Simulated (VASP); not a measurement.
# ThSi2 (I4/mmm) in VASP: notebook, part 3 of 4

VASP 6.6.1.

**4. Single point, PBEsol**

This run uses another cell than the first one, of 22.02 Å³/atom, 1.108 times its volume.

INCAR reads:

```
PREC = Accurate ; ENCUT = 520
EDIFF = 1E-6 ; ISMEAR = 0
SIGMA = 0.05 ; LREAL = False
LASPH = True ; NELM = 100
ALGO = Normal ; ISIF = 2
LWAVE = False ; LCHARG = True
GGA = PS ; LELF = True
LVHAR = True ; NBANDS = 17
```

KPOINTS reads:

```
regular mesh
0
Gamma
  8 8 8
```

POSCAR reads:

```
ThSi2
1.0
   -1.7727928448      1.7727928448      5.2557076763
    1.7727928448     -1.7727928448      5.2557076763
    1.7727928448      1.7727928448     -5.2557076763
Th Si
1 2
Direct
    0.0000000000      0.0000000000      0.0000000000
    0.2951518193      0.2951518193      0.0000000000
    0.7048481807      0.7048481807      0.0000000000
```

Potentials or basis: VASP PAW PBE potentials, release 64 (Th, Si).

Launch:

```
$ cat potpaw_PBE.64/Th/POTCAR potpaw_PBE.64/Si/POTCAR > POTCAR
$ mpirun -np 1 vasp_std > vasp.out
```

OUTCAR:

```text
PREC = Accurate
   ENCUT = 520
   EDIFF = 1E-6
   ISMEAR = 0
   LREAL = False
   LASPH = True
   NELM = 100
   ISIF = 2
   GGA = PS

 ion  position               nearest neighbor table
   1  0.000  0.000  0.000-   2 3.10   3 3.10   3 3.30   2 3.30   3 3.30   3 3.30   3 3.30   2 3.30
                             2 3.30   2 3.30
   2  0.295  0.295  0.000-   3 2.68   3 2.68   3 2.68   3 2.68   1 3.10   1 3.30   1 3.30   1 3.30
                             1 3.30
   3  0.705  0.705  0.000-   2 2.68   2 2.68   2 2.68   2 2.68   1 3.10   1 3.30   1 3.30   1 3.30
                             1 3.30

  LATTYP: Found a body centered tetragonal cell.
 ALAT       =     3.5455856896
 C/A-ratio  =     2.9646485159

  Lattice vectors:

 A1 = (  -1.7727928448,   1.7727928448,   5.2557076763)
 A2 = (   1.7727928448,  -1.7727928448,   5.2557076763)
 A3 = (   1.7727928448,   1.7727928448,  -5.2557076763)

Analysis of symmetry for initial positions (statically):
=====================================================================
 Subroutine PRICEL returns:
 Original cell was already a primitive cell.

 Routine SETGRP: Setting up the symmetry group for a
 body centered tetragonal supercell.

 Subroutine GETGRP returns: Found 16 space group operations
 (whereof 16 operations were pure point group operations)
 out of a pool of 16 trial point group operations.

The static configuration has the point symmetry D_4h.

Analysis of symmetry for dynamics (positions and initial velocities):
=====================================================================
 Subroutine PRICEL returns:
 Original cell was already a primitive cell.

 Routine SETGRP: Setting up the symmetry group for a
 body centered tetragonal supercell.

 Subroutine GETGRP returns: Found 16 space group operations
 (whereof 16 operations were pure point group operations)
 out of a pool of 16 trial point group operations.

The dynamic configuration has the point symmetry D_4h.

 Subroutine INISYM returns: Found 16 space group operations
 (whereof 16 operations are pure point group operations),
 and found     1 'primitive' translations

----------------------------------------------------------------------------------------

                                     Primitive cell

  volume of cell :      66.0704

  direct lattice vectors                    reciprocal lattice vectors
    -1.772792845  1.772792845  5.255707676     0.000000000  0.282040850  0.095134667
     1.772792845 -1.772792845  5.255707676     0.282040850  0.000000000  0.095134667
     1.772792845  1.772792845 -5.255707676     0.282040850  0.282040850  0.000000000

  length of vectors
     5.823062091  5.823062091  5.823062091     0.297653567  0.297653567  0.398865995

  position of ions in fractional coordinates (direct lattice)
     0.000000000  0.000000000  0.000000000
     0.295151819  0.295151819  0.000000000
     0.704848181  0.704848181  0.000000000

  ion indices of the primitive-cell ions
   primitive index   ion index
                 1           1
                 2           2
                 3           3

----------------------------------------------------------------------------------------

 KPOINTS: regular mesh

Automatic generation of k-mesh.
 Grid dimensions read from file:
 generate k-points for:    8    8    8

 Generating k-lattice:

  Cartesian coordinates                     Fractional coordinates (reciprocal lattice)
     0.000000000  0.035255106  0.011891833     0.125000000  0.000000000  0.000000000
     0.035255106  0.000000000  0.011891833     0.000000000  0.125000000  0.000000000
     0.035255106  0.035255106  0.000000000     0.000000000  0.000000000  0.125000000

  Length of vectors
     0.037206696  0.037206696  0.049858249

  Shift w.r.t. Gamma in fractional coordinates (k-lattice)
     0.000000000  0.000000000  0.000000000

 Subroutine IBZKPT returns following result:
 ===========================================

 Found     59 irreducible k-points:

 Following reciprocal coordinates:
            Coordinates               Weight
  0.000000  0.000000  0.000000      1.000000
  0.125000 -0.000000  0.000000      8.000000
  0.250000 -0.000000  0.000000      8.000000
  0.375000 -0.000000  0.000000      8.000000
  0.500000 -0.000000  0.000000      4.000000
  0.125000  0.125000  0.000000      8.000000
[... 16 lines left out ...]
  0.250000  0.125000  0.125000     16.000000
  0.375000  0.125000  0.125000      8.000000
 [... further k-points ...]
   k-points           NKPTS =     59   k-points in BZ     NKDIM =     59   number of bands    NBANDS=     17
   number of dos      NEDOS =    301   number of ions     NIONS =      3
   total plane-waves  NPLWV = 110592
   dimension x,y,z NGX =    48 NGY =   48 NGZ =   48
   dimension x,y,z NGXF=    96 NGYF=   96 NGZF=   96
   ions per type =               1   2
   NGX,Y,Z   is equivalent  to a cutoff of  13.70, 13.70, 13.70 a.u.
   NGXF,Y,Z  is equivalent  to a cutoff of  27.41, 27.41, 27.41 a.u.
 SYSTEM =  unknown system
   PREC   = accura    normal or accurate (medium, high low for compatibility)
   ISTART =      0    job   : 0-new  1-cont  2-samecut
   ICHARG =      2    charge: 1-file 2-atom 10-const
   ISPIN  =      1    spin polarized calculation?
   LNONCOLLINEAR =      F non collinear calculations
   LSORBIT =      F    spin-orbit coupling
   LASPH  =      T    aspherical Exc in radial PAW
   ENCUT  =  520.0 eV  38.22 Ry    6.18 a.u.  10.83 10.83 10.83*2*pi/ulx,y,z
   NELM   =    100;   NELMIN=  2; NELMDL= -5     # of ELM steps
   EDIFF  = 0.1E-05   stopping-criterion for ELM
   LREAL  =      F    real-space projection
   EDIFFG = 0.1E-04   stopping-criterion for IOM
   NSW    =      0    number of steps for IOM
   IBRION =     -1    ionic relax: 0-MD 1-quasi-New 2-CG
   NFREE  =      0    steps in history (QN), initial steepest desc. (CG)
   ISIF   =      2    stress and relaxation
   ISYM   =      2    0-nonsym 1-usesym 2-fastsym
   POTIM  = 0.5000    time-step for ionic-motion
   TEBEG  =    0.0;   TEEND  =   0.0 temperature during run
   PSTRESS=    0.0 pullay stress
   NELECT =      20.0000    total number of electrons
   NUPDOWN=      -1.0000    fix difference up-down
   EMIN   =  10.00;   EMAX   =-10.00  energy-range for DOS
   EFERMI =   0.00;   METHOD = LEGACY
   ISMEAR =     0;   SIGMA  =   0.05  broadening in eV -4-tet -1-fermi 0-gaus
   EFERMI_NEDOS =   21; number of points for ismear=-14 and -15
   IALGO  =     38    algorithm
   IMIX   =      4    mixing-type and parameters
     AMIX     =   0.40;   BMIX     =  1.00
     AMIX_MAG =   1.60;   BMIX_MAG =  1.00
  volume/ion in A,a.u.               =      22.02       148.62
  Fermi-wavevector in a.u.,A,eV,Ry     =   1.099214  2.077214 16.439545  1.208272
  Thomas-Fermi vector in A             =   2.235605
   LORBIT       =      0    0 simple, 1 ext, 2 COOP (PROOUT), +10 PAW based schemes
   GGA     = PS    functional components
   LHFCALC =     F    Hartree Fock is set to
   AEXX    =    0.0000 exact exchange contribution
   IVDW    =     0    specifies the selected vdW correction
   LEPSILON=     F    determine dielectric tensor
   LRPA    =     F    only Hartree local field effects (RPA)
 non-spin polarized calculation
 Gauss-broadening in eV      SIGMA  =   0.05
  energy-cutoff  :      520.00
  volume of cell :       66.07
 maximum number of plane-waves:      1808
 NGX is ok and might be reduce to    48
   NGX = 21   NGY = 21   NGZ = 21

 number of electron      20.0000000 magnetization

 Free energy of the ion-electron system (eV)
  ---------------------------------------------------
  ext. energy  EPLUGINS =         0.00000000
  ---------------------------------------------------
  free energy    TOTEN  =       -20.50803206 eV

  energy without entropy =      -20.50323088  energy(sigma->0) =      -20.50563147

 E-fermi :   7.6109     XC(G=0): -10.7778

 val. band max:        7.6008081312   @ k =  -0.3750   0.5000   0.2500
 cond. band min:       7.6189052352   @ k =  -0.3750   0.5000   0.3750
 fundamental gap:      0.0180971040
 Fermi energy:         7.6108848823

 k-point     1 :       0.0000    0.0000    0.0000
  band No.  band energies     occupation
      1     -31.9029      2.00000
      2     -10.0310      2.00000
      3      -9.1698      2.00000
      4      -9.1698      2.00000
      5      -3.4205      2.00000
      6       3.7673      2.00000
[... 9 lines left out ...]
     16      10.1890      0.00000
     17      10.3870      0.00000
[... 443 lines left out ...]
      1     -31.7788      2.00000
      2     -10.4650      2.00000
      3      -9.7545      2.00000
      4      -9.7304      2.00000
      5      -0.0810      2.00000
      6       0.4348      2.00000
[... 9 lines left out ...]
     16      10.6385      0.00000
     17      10.6850      0.00000

 [... further k-points ...]
[... 5 lines left out ...]
  --------------------------------------------------------------------------------------
  -------------------------------------------------------------------------------------
  Total       -3.6569281     -3.6569281     -3.6289321      0.0000000      0.0000000      0.0000000
  in kB      -88.6788055    -88.6788055    -87.9999153      0.0000000      0.0000000      0.0000000
  external PRESSURE =     -88.4525087 kB  Pullay stress =       0.0000000 kB

 VOLUME and BASIS-vectors are now :
 -----------------------------------------------------------------------------
  energy-cutoff  :      520.00
  volume of cell :       66.07
      direct lattice vectors                 reciprocal lattice vectors
    -1.772792845  1.772792845  5.255707676     0.000000000  0.282040850  0.095134667
     1.772792845 -1.772792845  5.255707676     0.282040850  0.000000000  0.095134667
     1.772792845  1.772792845 -5.255707676     0.282040850  0.282040850  0.000000000

 POSITION                                       TOTAL-FORCE (eV/Angst)
 -----------------------------------------------------------------------------------
      0.00000      0.00000      0.00000         0.000000      0.000000      0.000000
      0.00000      0.00000      3.10246        -0.000000     -0.000000      0.014771
      0.00000      0.00000      7.40895         0.000000      0.000000     -0.014771
 -----------------------------------------------------------------------------------
    total drift:                                0.000000     -0.000000     -0.000000

  FREE ENERGIE OF THE ION-ELECTRON SYSTEM (eV)
  ---------------------------------------------------
  free  energy   TOTEN  =       -20.5080320632 eV

  energy  without entropy=      -20.5032308822  energy(sigma->0) =      -20.50563147
```

OSZICAR:

```text
N       E                     dE             d eps       ncg     rms          rms(c)
DAV:   1     0.129508376736E+03    0.12951E+03   -0.84358E+03  2006   0.108E+03
DAV:   2    -0.577411112969E+01   -0.13528E+03   -0.13149E+03  2375   0.218E+02
DAV:   3    -0.210815455565E+02   -0.15307E+02   -0.14940E+02  2973   0.667E+01
DAV:   4    -0.216305021519E+02   -0.54896E+00   -0.54745E+00  3468   0.140E+01
DAV:   5    -0.216347476268E+02   -0.42455E-02   -0.42439E-02  3010   0.111E+00    0.252E+01
DAV:   6    -0.206574594523E+02    0.97729E+00   -0.33115E+00  2977   0.831E+00    0.194E+01
DAV:   7    -0.205137346545E+02    0.14372E+00   -0.11299E+00  3392   0.585E+00    0.724E+00
DAV:   8    -0.205177500787E+02   -0.40154E-02   -0.54521E-02  2966   0.138E+00    0.997E-01
DAV:   9    -0.205081127004E+02    0.96374E-02   -0.43494E-02  2840   0.117E+00    0.344E-01
DAV:  10    -0.205081241426E+02   -0.11442E-04   -0.42607E-03  3688   0.396E-01    0.171E-01
DAV:  11    -0.205080298989E+02    0.94244E-04   -0.58921E-04  3020   0.145E-01    0.280E-02
DAV:  12    -0.205080324845E+02   -0.25855E-05   -0.35226E-05  2913   0.422E-02    0.188E-02
DAV:  13    -0.205080320632E+02    0.42124E-06   -0.49130E-06  3063   0.141E-02
   1 F= -.20508032E+02 E0= -.20505631E+02  d E =-.480118E-02
```

stdout:

```text
POSCAR found type information on POSCAR ThSi
 POSCAR found :  2 types and       3 ions
 scaLAPACK will be used
 -----------------------------------------------------------------------------
|                                                                             |
|                                                                             |
|     You enforced a specific xc type in the INCAR file but a different       |
|     I HOPE YOU KNOW WHAT YOU ARE DOING!                                     |
|                                                                             |
 -----------------------------------------------------------------------------

 LDA part: xc-table for (Slater+PW92), standard interpolation
 POSCAR, INCAR and KPOINTS ok, starting setup
 FFT: planning ... GRIDC
 FFT: planning ... GRID_SOFT
 FFT: planning ... GRID
 WAVECAR not read
 entering main loop
```

Wall time 2.9 min (1 thread of AMD EPYC 7R43 (Zen 3), shared host); peak memory 0.32 GiB.

Results:

| Item | Value |
| --- | --- |
| Free energy | -20.5080 eV |
| Pressure | -8.8 GPa |
| Largest force | 0.015 eV/Å |
| Band gap on the k mesh | none (metal or under the smearing width) |

Forces on the atoms (eV/Å):
```
Th   0.000  0.000  0.000
Si   0.000  0.000  0.015
Si   0.000  0.000 -0.015
```

Levels at points of the mesh, in eV from the Fermi level:
| k point | band 6 | band 7 | band 8 | band 9 | band 10 | band 11 | band 12 | band 13 | band 14 | band 15 |
| --- | --- | --- | --- | --- | --- | --- | --- | --- | --- | --- |
| (0.00, 0.00, 0.00) | -3.84 | -3.48 | -1.26 | -1.26 | -0.94 | 0.71 | 1.07 | 2.17 | 2.17 | 2.58 |
| (0.50, 0.00, 0.00) | -7.62 | -3.33 | -1.67 | -0.91 | 0.68 | 1.09 | 1.30 | 1.53 | 2.09 | 2.52 |
| (0.50, 0.50, 0.00) | -5.87 | -5.12 | -4.35 | -2.98 | -1.28 | -0.17 | 1.34 | 2.23 | 2.31 | 2.71 |
| (0.50, 0.50, 0.50) | -6.26 | -1.45 | -1.20 | -0.76 | -0.76 | 0.05 | 1.49 | 1.65 | 2.27 | 2.27 |

Caveat: the PAW data sets were made with another functional, which shifts forces and pressure a little; spin-orbit coupling is left out, which moves the levels of the heavy elements.

**5. Relaxation of shape and atoms at fixed volume, PBEsol**

This run uses another cell than the first one, of 22.02 Å³/atom, 1.108 times its volume.

INCAR reads:

```
SYSTEM = ThSi2
PREC = Accurate
ENCUT = 600
EDIFF = 1E-7
ISMEAR = 0
SIGMA = 0.05
LREAL = .FALSE.
LASPH = .TRUE.
NELM = 100
ALGO = Normal
ISIF = 4
LWAVE = .FALSE.
LCHARG = .FALSE.
GGA = PS
IBRION = 2
NSW = 60
EDIFFG = -0.04
```

KPOINTS reads:

```
Automatic mesh
0
G
  8 8 8
  0 0 0
```

POSCAR reads:

```
ThSi2
1.0
   -1.7793161386      1.7793161386      5.2172415738
    1.7793161386     -1.7793161386      5.2172415738
    1.7793161386      1.7793161386     -5.2172415738
Th Si
1 2
Direct
    0.0000000000      0.0000000000      0.0000000000
    0.2942884466      0.2942884466      0.0000000000
    0.7057115534      0.7057115534      0.0000000000
```

Launch:

```
$ cat potpaw_PBE.64/Th/POTCAR potpaw_PBE.64/Si/POTCAR > POTCAR
$ mpirun -np 1 vasp_std > vasp.out
```

Wall time 5.4 min (1 thread of AMD EPYC 7R43 (Zen 3), shared host); peak memory 0.34 GiB.

The run converged. Its results:

- Free energy: -20.5077 eV
- Energy gained by relaxing: 1.2 meV/atom
- Ionic steps: 3
- Pressure after relaxing: -8.9 GPa
- Largest force after relaxing: 0.038 eV/Å
- Band gap on the k mesh: none (metal or under the smearing width)

Forces in eV/Å, atoms in the order of the input:
```
Th   0.000  0.000  0.000
Si   0.000  0.000  0.038
Si   0.000  0.000 -0.038
```

Stress tensor (GPa, compression positive):
```
-8.82  0.00  0.00
 0.00 -8.82  0.00
 0.00  0.00 -8.92
```

The path:
```
step  energy change (eV)  largest force (eV/Å)  pressure (GPa)  volume (Å³)
   1              0.0000                0.0985           -8.54        66.07
   2             -0.0037                0.0463           -8.82        66.07
   3             -0.0037                0.0381           -8.86        66.07
```

Final structure:
```xyz
3
Lattice="-1.7719 1.7719 5.2612 1.7719 -1.7719 5.2612 1.7719 1.7719 -5.2612" Properties=species:S:1:pos:R:3 pbc="T T T"
Th    0.0000    0.0000    0.0000
Si    0.0000    0.0000    3.1020
Si    0.0000    0.0000    7.4204
```

Levels at points of the mesh, in eV from the Fermi level:
| k point | band 6 | band 7 | band 8 | band 9 | band 10 | band 11 | band 12 | band 13 | band 14 |
| --- | --- | --- | --- | --- | --- | --- | --- | --- | --- |
| (0.00, 0.00, 0.00) | -3.84 | -3.47 | -1.26 | -1.26 | -0.94 | 0.70 | 1.07 | 2.17 | 2.17 |
| (0.50, 0.00, 0.00) | -7.64 | -3.33 | -1.67 | -0.91 | 0.69 | 1.09 | 1.31 | 1.52 | 2.09 |
| (0.50, 0.50, 0.00) | -5.87 | -5.13 | -4.36 | -2.98 | -1.28 | -0.18 | 1.34 | 2.23 | 2.31 |
| (0.50, 0.50, 0.50) | -6.25 | -1.47 | -1.20 | -0.76 | -0.76 | 0.06 | 1.48 | 1.64 | 2.27 |

Caveat: the PAW data sets were made with another functional, which shifts forces and pressure a little; spin-orbit coupling is left out, which moves the levels of the heavy elements.

[end of part 3 of 4]
